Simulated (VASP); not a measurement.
A cell of HgTe (zinc blende) near equilibrium:

```xyz
2
Lattice="0.0000 3.3269 3.3269 3.3269 0.0000 3.3269 3.3269 3.3269 0.0000" Properties=species:S:1:pos:R:3 pbc="T T T"
Hg     0.0000     0.0000     0.0000
Te     1.6635     1.6635     1.6635
```

Calculation: PBE GGA, VASP's PBE PAW potentials (set 64) (plane waves; VASP 6.6.1).

```tsv
run	ΔE (meV/atom)	σxx	σyy	σzz	largest shear component, with its sign (GPa)	largest force (eV/Å)
as it is	0.0	0.01	0.01	0.01	0.00	0.000
after one change	0.4	0.02	0.01	0.02	-0.19	0.067
```
Stress is in GPa, positive when the cell is compressed.

### Question
Name the change that produced these shifts.
(A) uniaxial strain of +4.0 % along y
(B) biaxial strain of +1.5 % in the xz plane
(C) isotropic strain of +1.0 %
(D) atom 2 (Te) moved by 0.025 Å along y

### Answer
D, atom 2 (Te) moved by 0.025 Å along y

The compound is HgTe in the zinc blende structure.
